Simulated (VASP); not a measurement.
Level of theory: PBEsol GGA, VASP's PBE PAW potentials (set 64) (plane waves; VASP).

The input files of a VASP run:

INCAR:
```
SYSTEM  =  Ta5Si3
PREC  =  Accurate; ENCUT  =  400; LREAL  =  Auto
LASPH  =  .TRUE.; ICHARG  =  11
EDIFF  =  1E-7; NELM  =  100; ALGO  =  Normal
LMAXMIX  =  6
ISMEAR  =  0; SIGMA  =  0.05
GGA  =  PS
LWAVE  =  .FALSE.; LCHARG  =  .FALSE.; LORBIT  =  11
```

**POSCAR**
```
Ta5Si3
1
   -3.2524484752     3.2524484752     5.9088292754
    3.2524484752    -3.2524484752     5.9088292754
    3.2524484752     3.2524484752    -5.9088292754
Ta Si
10 6
Direct
  0.0144998226   0.1848605763   0.5000000000
  0.9855001774   0.8151394237   0.5000000000
  0.1848605763   0.6848605763   0.1703607538
  0.8151394237   0.3151394237   0.8296392462
  0.6848605763   0.5144998226   0.5000000000
  0.3151394237   0.4855001774   0.5000000000
  0.5144998226   0.0144998226   0.8296392462
  0.4855001774   0.9855001774   0.1703607538
  0.5000000000   0.5000000000   0.0000000000
  0.0000000000   0.0000000000   0.0000000000
  0.1300363795   0.6300363795   0.7600727588
  0.8699636205   0.3699636205   0.2399272412
  0.6300363795   0.8699636205   0.5000000000
  0.3699636205   0.1300363795   0.5000000000
  0.7500000000   0.7500000000   0.0000000000
  0.2500000000   0.2500000000   0.0000000000
```

### KPOINTS
```
k-points along high-symmetry lines
10
Line-mode
Reciprocal
  0.000000   0.000000   0.000000 ! GAMMA
  0.000000   0.000000   0.500000 ! X

  0.000000   0.000000   0.500000 ! X
  0.250000   0.250000   0.250000 ! P

  0.250000   0.250000   0.250000 ! P
  0.000000   0.500000   0.000000 ! N

  0.000000   0.500000   0.000000 ! N
  0.000000   0.000000   0.000000 ! GAMMA

  0.000000   0.000000   0.000000 ! GAMMA
  0.500000   0.500000  -0.500000 ! M

  0.500000   0.500000  -0.500000 ! M
  0.325651   0.674349  -0.325651 ! S

 -0.325651   0.325651   0.325651 ! S_0
  0.000000   0.000000   0.000000 ! GAMMA

  0.000000   0.000000   0.500000 ! X
 -0.151301   0.151301   0.500000 ! R

  0.500000   0.500000  -0.151301 ! G
  0.500000   0.500000  -0.500000 ! M
```

POTCAR, in this order: Ta_pv Si (PBE.64 set). Program: vasp_std. Read from the step before: CHGCAR.

What VASP printed:

File OSZICAR:
```
       N       E                     dE             d eps       ncg     rms          rms(c)
DAV:   1     0.114656881313E+04    0.11466E+04   -0.62236E+04 14928   0.139E+03
DAV:   2    -0.984636391739E+02   -0.12450E+04   -0.12125E+04 15984   0.435E+02
DAV:   3    -0.167728684823E+03   -0.69265E+02   -0.67068E+02 18200   0.879E+01
DAV:   4    -0.170033823863E+03   -0.23051E+01   -0.22565E+01 17488   0.140E+01
DAV:   5    -0.170113562209E+03   -0.79738E-01   -0.79237E-01 18408   0.239E+00
DAV:   6    -0.170115553750E+03   -0.19915E-02   -0.19877E-02 17688   0.381E-01
DAV:   7    -0.170115641664E+03   -0.87914E-04   -0.87847E-04 18928   0.719E-02
DAV:   8    -0.170115644456E+03   -0.27915E-05   -0.27906E-05 17664   0.121E-02
DAV:   9    -0.170115644608E+03   -0.15256E-06   -0.15176E-06 14136   0.235E-03
DAV:  10    -0.170115644616E+03   -0.79272E-08   -0.76939E-08 11696   0.660E-04
   1 F= -.17011564E+03 E0= -.17011321E+03  d E =-.486536E-02
```

File OUTCAR:
```
 val. band max:        7.8229007102   @ k =  -0.1513   0.1513   0.5000

 cond. band min:       7.8372390497   @ k =   0.3889   0.3889  -0.3889



 k-point     1 :       0.0000    0.0000    0.0000
  band No.  band energies     occupation
      1     -26.8785      2.00000
      2     -26.8511      2.00000
      3     -26.8215      2.00000
      4     -26.7972      2.00000
      5     -26.7972      2.00000
      6     -26.7494      2.00000
      7     -26.7331      2.00000
      8     -26.7331      2.00000
      9     -26.6329      2.00000
     10     -26.5975      2.00000
     11     -26.5975      2.00000
     12     -26.5785      2.00000
     13     -26.5597      2.00000
     14     -26.5423      2.00000
     15     -26.5423      2.00000
     16     -26.5242      2.00000
     17     -26.4979      2.00000
     18     -26.4863      2.00000
     19     -26.3872      2.00000
     20     -26.3870      2.00000
     21     -26.3869      2.00000
     22     -26.3721      2.00000
     23     -26.2984      2.00000
     24     -26.2984      2.00000
     25     -26.2255      2.00000
     26     -26.2255      2.00000
     27     -26.1617      2.00000
     28     -26.1616      2.00000
     29     -26.1409      2.00000
     30     -26.1342      2.00000
     31      -4.1746      2.00000
     32      -2.4038      2.00000
     33      -1.0252      2.00000
     34      -0.4524      2.00000
     35       0.0168      2.00000
     36       0.0168      2.00000
     37       1.4300      2.00000
     38       1.8536      2.00000
     39       1.8759      2.00000
     40       2.1489      2.00000
     41       2.1489      2.00000
     42       2.7040      2.00000
     43       3.5274      2.00000
     44       3.5274      2.00000
     45       4.0269      2.00000
     46       4.2472      2.00000
     47       4.2916      2.00000
     48       4.2916      2.00000
     49       4.5603      2.00000
     50       4.5603      2.00000
     51       4.6755      2.00000
     52       4.7016      2.00000
...
```

The density is held fixed in this step, so its total energy and stress have no physical meaning. Unless said otherwise, spin-orbit coupling is left out, though it shifts the bands of the heavy elements here.

The structure comes from a computed database's Ta5Si3 entry (I4/mcm); how it stands against other phases isn't given here. It was relaxed first.
